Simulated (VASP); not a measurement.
All values below come from PBEsol GGA, VASP's PBE PAW potentials (set 64) (plane waves; VASP).

VASP input:

### INCAR
```
# general
SYSTEM  = GaSe
PREC    = Accurate
ENCUT   = 300
LREAL   = F
LASPH   = T

# electronic loop
EDIFF   = 1E-6
NELM    = 100
ALGO    = Normal
LMAXMIX = 4

# smearing
ISMEAR  = -1
SIGMA   = 0.02

# functional
GGA     = PS

# ions
ISIF    = 2

# output
LWAVE   = F
LCHARG  = F
```

File POSCAR:
```
GaSe
3.773440
  1.0000000000   0.0000000000   0.0000000000
 -0.5000000000   0.8660254304   0.0000000000
  0.0000000000   0.0000000000   4.3781774720
Ga Se
4 4
Cart
  0.0000000000   0.0000000000   0.3236348787
  0.0000000000   0.0000000000   4.0545425933
  0.5000005000   0.2886748548   1.8656727661
  0.5000005000   0.2886748548   2.5125047059
  0.5000005000   0.2886748548   3.7484642062
  0.5000005000   0.2886748548   0.6297132658
 -0.0000005000   0.5773505756   2.8187144383
 -0.0000005000   0.5773505756   1.5594630338
```

File KPOINTS:
```
Regular mesh
0
gamma
  5 5 1
```

POTCAR, in this order: Ga_d Se (PBE.64 set). Program: vasp_std.

Output

### OSZICAR
```
       N       E                     dE             d eps       ncg     rms          rms(c)
DAV:   1     0.579852065468E+03    0.57985E+03   -0.25770E+04   455   0.166E+03
DAV:   2     0.614194729610E+02   -0.51843E+03   -0.50480E+03   500   0.450E+02
DAV:   3    -0.280572730247E+02   -0.89477E+02   -0.86058E+02   541   0.148E+02
DAV:   4    -0.335559996645E+02   -0.54987E+01   -0.54488E+01   540   0.388E+01
DAV:   5    -0.337699577953E+02   -0.21396E+00   -0.21333E+00   530   0.724E+00    0.750E+00
DAV:   6    -0.332696102114E+02    0.50035E+00   -0.80446E-01   644   0.143E+01    0.450E+00
DAV:   7    -0.331568732267E+02    0.11274E+00   -0.70785E-01   531   0.472E+00    0.637E-01
DAV:   8    -0.331574757841E+02   -0.60256E-03   -0.11334E-01   495   0.345E+00    0.424E-01
DAV:   9    -0.331585396007E+02   -0.10638E-02   -0.12530E-02   552   0.860E-01    0.135E-01
DAV:  10    -0.331584376579E+02    0.10194E-03   -0.18769E-03   607   0.242E-01    0.635E-02
DAV:  11    -0.331585909332E+02   -0.15328E-03   -0.53245E-04   528   0.915E-02    0.224E-02
DAV:  12    -0.331586022854E+02   -0.11352E-04   -0.61907E-05   514   0.539E-02    0.228E-02
DAV:  13    -0.331586126407E+02   -0.10355E-04   -0.19024E-05   509   0.313E-02    0.373E-03
DAV:  14    -0.331586126715E+02   -0.30743E-07   -0.37642E-06   519   0.223E-02
   1 F= -.33158613E+02 E0= -.33158613E+02  d E =-.253860E-10
```

**OUTCAR**
```
------------------------ aborting loop because EDIFF is reached ----------------------------------------
  FORCE on cell =-STRESS in cart. coord.  units (eV):
  Direction    XX          YY          ZZ          XY          YZ          ZX
  --------------------------------------------------------------------------------------
  Total       -0.5619359     -0.5619359     -0.3062539      0.0000000      0.0000000      0.0000000
  in kB       -4.4193763     -4.4193766     -2.4085507      0.0000000      0.0000000      0.0000000
  external PRESSURE =      -3.7491012 kB  Pullay stress =       0.0000000 kB
  volume of cell :      203.72
      direct lattice vectors                 reciprocal lattice vectors
     3.773440000  0.000000000  0.000000000     0.265010176  0.153003692  0.000000000
    -1.886720000  3.267895000  0.000000000     0.000000000  0.306007384  0.000000000
     0.000000000  0.000000000 16.520790000     0.000000000  0.000000000  0.060529793
 POSITION                                       TOTAL-FORCE (eV/Angst)
 -----------------------------------------------------------------------------------
      0.00000      0.00000      1.22122         0.000000      0.000000     -0.113503
      0.00000      0.00000     15.29957         0.000000      0.000000      0.113503
      1.88672      1.08930      7.04000        -0.000000      0.000000      0.102170
      1.88672      1.08930      9.48079        -0.000000      0.000000     -0.102170
      1.88672      1.08930     14.14460        -0.000000     -0.000000     -0.054935
      1.88672      1.08930      2.37619        -0.000000     -0.000000      0.054935
     -0.00000      2.17860     10.63625        -0.000000     -0.000000      0.050255
     -0.00000      2.17860      5.88454         0.000000     -0.000000     -0.050255
 -----------------------------------------------------------------------------------
    total drift:                               -0.001374      0.000787      0.000000
  FREE ENERGIE OF THE ION-ELECTRON SYSTEM (eV)
  ---------------------------------------------------
  free  energy   TOTEN  =       -33.1586126715 eV

  energy  without entropy=      -33.1586126715  energy(sigma->0) =      -33.15861267
```
(Selected blocks of OUTCAR.)

At this cut-off the stress carries a Pulay error, which pulls relaxed volumes low.

The structure comes from a computed database's GaSe entry (P-6m2); how it stands against other phases isn't given here. The cell was not relaxed at this level.
